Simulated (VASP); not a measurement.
**Band-edge properties of PbO**

The runs below take PbO at its given cell and follow the band edges through several levels. The cell is generated by rule, not measured, and may not be a known phase.

Calculated with VASP 6.6.1; PBE; plane waves and PAW (Pb_d, O), in the first sound run; inputs show where later runs differ.

The structure was built from a prototype and need not be the compound's stable phase.

## Step 1: Set-up

Symmetry: F-43m, No. 216, cubic system. Conventional cell: a = 4.965 Å, b = 4.965 Å, c = 4.965 Å, α = 90.00°, β = 90.00°, γ = 90.00°. Nearest to Pb lie 4 O at 2.15 Å. Nearest to O lie 4 Pb at 2.15 Å. Farther neighbours and most contacts between anions are not listed.

Structure file:

```xyz
2
Lattice="0.0000 2.4826 2.4826 2.4826 0.0000 2.4826 2.4826 2.4826 0.0000" Properties=species:S:1:pos:R:3 pbc="T T T"
Pb    0.0000    0.0000    0.0000
O     1.2413    1.2413    1.2413
```

## Step 2: Relaxation of the atoms

The cell is kept as given; the atoms are relaxed first, so that no residual force shifts the band edges.

The input, INCAR:

```
SYSTEM = PbO
PREC = Accurate
ENCUT = 520
EDIFF = 1E-06
NELM = 100
ISMEAR = 0
SIGMA = 0.02
LREAL = .FALSE.
ALGO = Normal
GGA = PE
NBANDS = 16
LORBIT = 11
LWAVE = .FALSE.
LCHARG = .FALSE.
KPAR = 4
IBRION = 2
NSW = 40
ISIF = 2
EDIFFG = -0.005
```

The input, POSCAR:

```
PbO
1.0
    0.0000000000      2.4826100000      2.4826100000
    2.4826100000      0.0000000000      2.4826100000
    2.4826100000      2.4826100000      0.0000000000
Pb O
1 1
Direct
    0.0000000000      0.0000000000      0.0000000000
    0.2500000000      0.2500000000      0.2500000000
```

The input, KPOINTS:

```
Automatic mesh
0
Gamma
10 10 10
0 0 0
```

PAW data sets: Pb_d and O (PBE family, release 64).

The run is started by

```
$ mpirun -np 4 vasp_std
```

Output:

```text
[banner, memory and clock lines left out]
running    4 mpi-ranks, on    1 nodes
 distrk:  each k-point on    1 cores,    4 groups
 distr:  one band on    1 cores,    1 groups

 POSCAR found type information on POSCAR PbO
 POSCAR found :  2 types and       2 ions
 LDA part: xc-table for (Slater+PW92), standard interpolation
 POSCAR, INCAR and KPOINTS ok, starting setup
 FFT: planning ... GRIDC
 FFT: planning ... GRID_SOFT
 FFT: planning ... GRID
 WAVECAR not read
 entering main loop
       N       E                     dE             d eps       ncg     rms          rms(c)
DAV:   1     0.174275228311E+03    0.17428E+03   -0.10750E+04  1520   0.156E+03
DAV:   2     0.522174353817E+00   -0.17375E+03   -0.16741E+03  1624   0.386E+02
DAV:   3    -0.106302786874E+02   -0.11152E+02   -0.11112E+02  1944   0.103E+02
DAV:   4    -0.108288071079E+02   -0.19853E+00   -0.19850E+00  1784   0.147E+01
DAV:   5    -0.108364855468E+02   -0.76784E-02   -0.76783E-02  2208   0.277E+00    0.916E+00
DAV:   6    -0.860639998466E+01    0.22301E+01   -0.12427E+01  2280   0.397E+01    0.328E+00
DAV:   7    -0.853147657835E+01    0.74923E-01   -0.10701E+00  1920   0.939E+00    0.133E+00
DAV:   8    -0.852697520593E+01    0.45014E-02   -0.16977E-01  1728   0.419E+00    0.822E-01
DAV:   9    -0.851912090763E+01    0.78543E-02   -0.21315E-02  2080   0.176E+00    0.204E-01
DAV:  10    -0.851892412791E+01    0.19678E-03   -0.20146E-03  1880   0.442E-01    0.288E-02
DAV:  11    -0.851896364682E+01   -0.39519E-04   -0.11026E-04  1952   0.811E-02    0.173E-02
DAV:  12    -0.851896336426E+01    0.28257E-06   -0.20291E-05  2232   0.735E-02    0.560E-03
DAV:  13    -0.851896266686E+01    0.69739E-06   -0.17782E-06  1712   0.115E-02
   1 F= -.85189627E+01 E0= -.85189087E+01  d E =-.851896E+01
 curvature:   0.00 expect dE= 0.000E+00 dE for cont linesearch  0.000E+00
 trial: gam= 0.00000 g(F)=  0.241E-46 g(S)=  0.000E+00 ort = 0.000E+00 (trialstep = 0.100E+01)
 search vector abs. value=  0.100E-09
 reached required accuracy - stopping structural energy minimisation
```

The job ended after 3.8 s (4 MPI ranks of Intel Xeon 6975P-C (Granite Rapids), shared host; peak memory 0.63 GiB).

The logs omit lines about the potential files and the build; timing stands in the text.

OUTCAR, selected parts (step 2):

```text
ion  position               nearest neighbor table
   1  0.000  0.000  0.000-   2 2.15   2 2.15   2 2.15   2 2.15
   2  0.250  0.250  0.250-   1 2.15   1 2.15   1 2.15   1 2.15

  LATTYP: Found a face centered cubic cell.
 ALAT       =     4.9652200000

 Subroutine GETGRP returns: Found 24 space group operations
 (whereof 24 operations were pure point group operations)

The static configuration has the point symmetry T_d .

 Found     47 irreducible k-points:

   k-points           NKPTS =     47   k-points in BZ     NKDIM =     47   number of bands    NBANDS=     16

   dimension x,y,z NGX =    28 NGY =   28 NGZ =   28
   dimension x,y,z NGXF=    56 NGYF=   56 NGZF=   56

   ENCUT  =  520.0 eV  38.22 Ry    6.18 a.u.   6.53  6.53  6.53*2*pi/ulx,y,z

   NELECT =      20.0000    total number of electrons

 k-points in reciprocal lattice and weights: Automatic mesh
   0.00000000  0.00000000  0.00000000       0.001
   0.10000000  0.00000000  0.00000000       0.008
   0.20000000  0.00000000  0.00000000       0.008
   0.30000000  0.00000000  0.00000000       0.008
   0.40000000  0.00000000  0.00000000       0.008
   0.50000000  0.00000000  0.00000000       0.004
   0.10000000  0.10000000  0.00000000       0.006
   0.20000000  0.10000000  0.00000000       0.024
   0.30000000  0.10000000  0.00000000       0.024
[...]
-0.30000000  0.40000000  0.20000000       0.024
  -0.30000000  0.50000000  0.20000000       0.012

 average (electrostatic) potential at core
       1 -87.9865       2 -67.0908

 E-fermi :   9.8396

 k-point     1 :       0.0000    0.0000    0.0000
  band No.  band energies     occupation
    ...
      6      -7.5630      2.00000
      7       2.3020      2.00000
      8       5.4448      2.00000
      9       5.4448      2.00000
     10       5.4448      2.00000
     11      15.8239      0.00000
     12      15.8239      0.00000
     13      15.8239      0.00000
     14      20.1821      0.00000
     15      22.5009      0.00000
    ...

 k-point     2 :       0.1000    0.0000    0.0000
  band No.  band energies     occupation
    ...
      6      -7.5644      2.00000
      7       2.0654      2.00000
      8       5.3651      2.00000
      9       5.3651      2.00000
     10       5.5920      2.00000
     11      14.7603      0.00000
     12      15.9072      0.00000
     13      15.9072      0.00000
     14      20.8272      0.00000
     15      22.0849      0.00000
    ...

 k-point     3 :       0.2000    0.0000    0.0000
  band No.  band energies     occupation
    ...
      6      -7.5586      2.00000
      7       1.3939      2.00000
      8       5.1595      2.00000
      9       5.1595      2.00000
     10       5.9733      2.00000
     11      13.2117      0.00000
     12      16.0615      0.00000
     13      16.0615      0.00000
     14      19.9229      0.00000
     15      21.9005      0.00000
    ...

  Total       10.4277173     10.4277173     10.4277173     -0.0000000      0.0000000     -0.0000000
  in kB      545.9392672    545.9392672    545.9392672     -0.0000000      0.0000000     -0.0000000
  external PRESSURE =     545.9392672 kB  Pullay stress =       0.0000000 kB

  energy-cutoff  :      520.00
  volume of cell :       30.60
      direct lattice vectors                 reciprocal lattice vectors
     0.000000000  2.482610000  2.482610000    -0.201400945  0.201400945  0.201400945
     2.482610000  0.000000000  2.482610000     0.201400945 -0.201400945  0.201400945
     2.482610000  2.482610000  0.000000000     0.201400945  0.201400945 -0.201400945

 POSITION                                       TOTAL-FORCE (eV/Angst)
 -----------------------------------------------------------------------------------
      0.00000      0.00000      0.00000        -0.000000     -0.000000     -0.000000
      1.24131      1.24131      1.24131         0.000000      0.000000      0.000000
 -----------------------------------------------------------------------------------
    total drift:                                0.000000      0.000000      0.000000

  FREE ENERGIE OF THE ION-ELECTRON SYSTEM (eV)
  ---------------------------------------------------
  free  energy   TOTEN  =        -8.5189626669 eV

  energy  without entropy=       -8.5188547565  energy(sigma->0) =       -8.51890871

 reached required accuracy - stopping structural energy minimisation

 total charge
# of ion       s       p       d       tot
------------------------------------------
    1        1.414   0.795   9.924  12.134
    2        1.639   3.450   0.000   5.089
--------------------------------------------------
tot          3.053   4.246   9.924  17.223

[... 3 further parts left out ...]
```

CONTCAR:

```
PbO
   1.00000000000000
     0.0000000000000000    2.4826100000000002    2.4826100000000002
     2.4826100000000002    0.0000000000000000    2.4826100000000002
     2.4826100000000002    2.4826100000000002    0.0000000000000000
  Pb              O
     1     1
Direct
     0.0000000000000000    0.0000000000000000    0.0000000000000000
     0.2500000000000000    0.2500000000000000    0.2500000000000000
```

The run keeps the 24 symmetry operations of its start, so it cannot find a distortion of lower symmetry.

The forces vanish from the start, and no atom moves.

Numbers from this step:

* SCF cycles: 13
* electrons: 20
* bands: 16
* irreducible k-points: 47
* symmetry operations: 24
* free energy (TOTEN): -8.519 eV
* energy at zero smearing: -8.519 eV
* Fermi energy: 9.840 eV
* pressure: 54.59 GPa
* metallic: yes

## Step 3: Bands on a dense mesh

A dense even mesh and a path are solved together, since either alone can miss a band edge.

Edit INCAR of step 2 so:

```diff
@@ -10,3 +10,3 @@
 GGA = PE
-NBANDS = 16
+NBANDS = 22
 LORBIT = 11
@@ -15,5 +15,2 @@
 KPAR = 4
-IBRION = 2
-NSW = 40
 ISIF = 2
-EDIFFG = -0.005
```

POSCAR is that of step 2.

The input, KPOINTS:

```
Automatic mesh
0
Gamma
14 14 14
0 0 0
```

The input, KPOINTS_OPT:

```
Line mode
24
Line-mode
Reciprocal
  0.00000000   0.00000000   0.00000000 GAMMA
  0.50000000   0.00000000   0.50000000 X

  0.50000000   0.00000000   0.50000000 X
  0.50000000   0.25000000   0.75000000 W

  0.50000000   0.25000000   0.75000000 W
  0.37500000   0.37500000   0.75000000 K

  0.37500000   0.37500000   0.75000000 K
  0.00000000   0.00000000   0.00000000 GAMMA

  0.00000000   0.00000000   0.00000000 GAMMA
  0.50000000   0.50000000   0.50000000 L

  0.50000000   0.50000000   0.50000000 L
  0.62500000   0.25000000   0.62500000 U

  0.62500000   0.25000000   0.62500000 U
  0.50000000   0.25000000   0.75000000 W

  0.50000000   0.25000000   0.75000000 W
  0.50000000   0.50000000   0.50000000 L

  0.50000000   0.50000000   0.50000000 L
  0.37500000   0.37500000   0.75000000 K

  0.62500000   0.25000000   0.62500000 U
  0.50000000   0.00000000   0.50000000 X
```

The run is started by

```
$ mpirun -np 4 vasp_std
```

Output:

```text
[... set-up lines as in an earlier step ...]
 entering main loop
       N       E                     dE             d eps       ncg     rms          rms(c)
DAV:   1     0.188455575969E+03    0.18846E+03   -0.97259E+03  4800   0.114E+03
DAV:   2     0.435535343455E+01   -0.18410E+03   -0.17120E+03  4836   0.340E+02
DAV:   3    -0.104834545977E+02   -0.14839E+02   -0.14701E+02  5456   0.923E+01
DAV:   4    -0.108268295269E+02   -0.34337E+00   -0.34317E+00  5436   0.138E+01
DAV:   5    -0.108364241175E+02   -0.95946E-02   -0.95940E-02  6026   0.238E+00    0.916E+00
DAV:   6    -0.861035176928E+01    0.22261E+01   -0.95573E+00  6938   0.289E+01    0.324E+00
DAV:   7    -0.853207339604E+01    0.78278E-01   -0.90514E-01  5612   0.684E+00    0.134E+00
DAV:   8    -0.852920538022E+01    0.28680E-02   -0.16751E-01  5584   0.303E+00    0.978E-01
DAV:   9    -0.851890143205E+01    0.10304E-01   -0.15396E-02  5778   0.105E+00    0.232E-01
DAV:  10    -0.851843033538E+01    0.47110E-03   -0.99800E-04  5686   0.222E-01    0.503E-02
DAV:  11    -0.851844835073E+01   -0.18015E-04   -0.99319E-05  5266   0.603E-02    0.157E-02
DAV:  12    -0.851844864452E+01   -0.29379E-06   -0.95877E-06  5566   0.310E-02
   1 F= -.85184486E+01 E0= -.85184159E+01  d E =-.654483E-04
 Start KPOINTS_OPT (optional k-point list driver)
k-point batch [1-104\240]
       N       E                     dE             ncg
DAV:   1     0.136394309756E+05   -0.48129E+05     4804
DAV:   2    -0.525274503763E+04   -0.18892E+05     4878
DAV:   3    -0.677555902216E+04   -0.15228E+04     5506
DAV:   4    -0.681152889073E+04   -0.35970E+02     5368
DAV:   5    -0.681254769970E+04   -0.10188E+01     6116
DAV:   6    -0.681258372723E+04   -0.36028E-01     5840
DAV:   7    -0.681258506027E+04   -0.13330E-02     6468
DAV:   8    -0.681258507683E+04   -0.16567E-04     4292
DAV:   9    -0.681258507751E+04   -0.67462E-06     3722
[...]
k-point batch [209-240\240]
       N       E                     dE             ncg
DAV:   1     0.615589902145E+05   -0.22588E+05     1524
DAV:   2     0.560123665702E+05   -0.55466E+04     1464
DAV:   3     0.555456714220E+05   -0.46670E+03     1792
DAV:   4     0.555342627053E+05   -0.11409E+02     1736
DAV:   5     0.555339569466E+05   -0.30576E+00     1900
DAV:   6     0.555339438995E+05   -0.13047E-01     1956
DAV:   7     0.555339435698E+05   -0.32965E-03     1974
DAV:   8     0.555339435667E+05   -0.31625E-05     1352
DAV:   9     0.555339435666E+05   -0.11166E-06     1226
```

Run time: 17 s. Hardware: 4 MPI ranks; peak memory 0.95 GiB.

OUTCAR, selected parts (step 3):

```text
The static configuration has the point symmetry T_d .

 Found    104 irreducible k-points:

   k-points           NKPTS =    104   k-points in BZ     NKDIM =    104   number of bands    NBANDS=     22

   NELECT =      20.0000    total number of electrons

 E-fermi :   9.8763

 k-point     1 :       0.0000    0.0000    0.0000
  band No.  band energies     occupation
    ...
      6      -7.5605      2.00000
      7       2.3053      2.00000
      8       5.4541      2.00000
      9       5.4541      2.00000
     10       5.4541      2.00000
     11      15.8251      0.00000
     12      15.8251      0.00000
     13      15.8251      0.00000
     14      20.1826      0.00000
     15      22.5017      0.00000
    ...

 k-point     2 :       0.0714    0.0000    0.0000
  band No.  band energies     occupation
    ...
      6      -7.5614      2.00000
      7       2.1842      2.00000
      8       5.4126      2.00000
      9       5.4126      2.00000
     10       5.5301      2.00000
     11      15.2064      0.00000
     12      15.8699      0.00000
     13      15.8699      0.00000
     14      20.7481      0.00000
     15      21.9629      0.00000
    ...

  Total       10.4589410     10.4589410     10.4589410     -0.0000000      0.0000000     -0.0000000
  in kB      547.5739743    547.5739743    547.5739743     -0.0000000      0.0000000     -0.0000000
  external PRESSURE =     547.5739743 kB  Pullay stress =       0.0000000 kB

 POSITION                                       TOTAL-FORCE (eV/Angst)
 -----------------------------------------------------------------------------------
      0.00000      0.00000      0.00000         0.000000     -0.000000      0.000000
      1.24131      1.24131      1.24131        -0.000000      0.000000     -0.000000
 -----------------------------------------------------------------------------------
    total drift:                                0.000000      0.000000      0.000000

  FREE ENERGIE OF THE ION-ELECTRON SYSTEM (eV)
  ---------------------------------------------------
  free  energy   TOTEN  =        -8.5184486445 eV

  energy  without entropy=       -8.5183831962  energy(sigma->0) =       -8.51841592

 total charge
# of ion       s       p       d       tot
------------------------------------------
    1        1.416   0.795   9.924  12.135
    2        1.638   3.452   0.000   5.090
--------------------------------------------------
tot          3.054   4.246   9.924  17.225

[... 6 parts as in an earlier step ...]

[... 6 further parts left out ...]
```

This step gave:

```
SCF cycles           : 12
bands                : 22
irreducible k-points : 104
free energy (TOTEN)  : -8.518 eV
Fermi energy         : 9.876 eV
pressure             : 54.76 GPa
```

Electronic bands along the path, in eV, zero at the Fermi level; # counts the bands kept:

```
          point      #1     #2     #3     #4     #5    #6    #7     #8
              Γ   -7.57  -4.42  -4.42  -4.42   5.95  5.95  5.95  10.31
0.52 of the way   -8.97  -5.57  -5.57  -2.59   2.00  6.19  6.19   7.09
              X  -10.29  -6.53  -6.53  -0.91  -0.08  5.53  6.85   6.85
0.52 of the way  -10.28  -6.87  -6.67  -0.02   0.09  5.12  5.32   8.26
              W  -10.27  -7.13  -6.80   0.04   1.46  3.63  4.94  10.07
0.48 of the way  -10.28  -7.27  -6.45  -0.11   1.04  3.93  5.45   9.21
              K  -10.29  -7.36  -6.10  -0.35   0.73  4.08  6.60   7.87
0.48 of the way   -9.33  -6.06  -4.91  -2.61   2.64  4.17  6.62  11.10
              Γ   -7.57  -4.42  -4.42  -4.42   5.95  5.95  5.95  10.31
0.48 of the way   -8.83  -4.80  -4.80  -3.72   2.85  6.23  6.23   9.72
              L  -10.71  -5.23  -5.23  -3.02   1.69  6.15  6.15   8.83
0.48 of the way  -10.50  -6.54  -5.54  -1.62   1.72  4.16  6.32   9.83
              U  -10.29  -7.36  -6.10  -0.35   0.73  4.08  6.60   7.87
0.48 of the way  -10.28  -7.28  -6.40  -0.14   0.99  3.96  5.55   9.08
              W  -10.27  -7.13  -6.80   0.04   1.46  3.63  4.94  10.07
0.48 of the way  -10.41  -6.86  -5.79  -1.13   1.74  3.72  6.10  10.08
              L  -10.71  -5.23  -5.23  -3.02   1.69  6.15  6.15   8.83
0.52 of the way  -10.46  -6.68  -5.58  -1.46   1.70  4.01  6.34   9.68
              K  -10.29  -7.36  -6.10  -0.35   0.73  4.08  6.60   7.87
      jump to U  -10.29  -7.36  -6.10  -0.35   0.73  4.08  6.60   7.87
0.52 of the way  -10.29  -6.85  -6.42  -0.52  -0.02  5.13  6.77   7.00
              X  -10.29  -6.53  -6.53  -0.91  -0.08  5.53  6.85   6.85
```

Of the projections kept (Pb, O), the largest for each band there; the rest of the weight can lie on other orbitals:

```csv
point,#1,#2,#3,#4,#5,#6,#7,#8
Γ,Pb 0.67,O 0.85,O 0.85,O 0.85,Pb 1.00,Pb 1.00,Pb 1.00,Pb 1.00
X,Pb 0.70,O 0.74,O 0.74,Pb 0.86,O 0.54,O 0.53,Pb 0.57,Pb 0.57
W,Pb 0.68,O 0.68,O 0.69,O 0.60,O 0.52,Pb 0.83,O 0.69,Pb 0.92
K,Pb 0.68,O 0.66,O 0.76,Pb 0.50,Pb 0.54,O 0.59,Pb 0.66,Pb 0.88
Γ,Pb 0.67,O 0.85,O 0.85,O 0.85,Pb 0.99,Pb 0.99,Pb 1.00,Pb 1.00
L,Pb 0.65,O 0.81,O 0.81,Pb 0.66,O 0.74,Pb 0.91,Pb 0.91,Pb 0.84
```

The electronic bands as a text plot (rows in eV, shown from -8.0 to 6.4 only):

```
    6.1 |*******   *    *      ***************       *******
    5.5 |       ****   *       *** *            *  **  * *      *
    4.9 | *         ***       *            *     **       *    *
    4.3 |               *    *  *   *       *  *      *       *
    3.7 |  *         *** *     *             ** ******     ***
    3.1 |   *             *** *      *
    2.5 |                   **        *
    1.9 |    *             *           ******       ********
    1.3 |     *      ***  *                  **  ***        *
    0.7 |      *    *   **                     **            *
    0.1 |       ********                         ***          ***
   -0.5 |         **    ***                   ***   *       ****
   -1.1 |       **         *                 *       *     *    *
   -1.7 |     **            *               *         *
   -2.3 |    *                             *              *
   -2.9 |                    **         ***            ***
   -3.5 |  **                  *      **
   -4.1 | *                     ** ***
   -4.7 |***                 **********
   -5.3 |   **             **  *       ******         *****
   -5.9 |     *         ***  **            * ***    **    ****
   -6.5 |      *********    *               *   ** * **       ***
   -7.1 |           *****  *                 ********      *****
   -7.7 |**              **     *****
         Γ       X    W  K        Γ      L     U  W     L   K|U X
```

At 54.8 GPa the cell is away from the equilibrium volume of this level: left free, it would expand.

(Continued in part 2 of 3.)

[Lines on the potential files, build, host, timing and source positions are cut from VASP's logs without a mark.]

[Logs are printed without paths, hosts, clocks, repeated set-up lines and the standing remarks that a program may print on its own settings, such as how far it seeks lower states.]

[Hosts, paths, dates, database ids (printed as entryN), source tags and the programs' standing remarks are cut or masked in the printed files.]

[In band tables of VASP the shares of atoms and orbitals are scaled to a sum of 1 inside the atoms' spheres.]
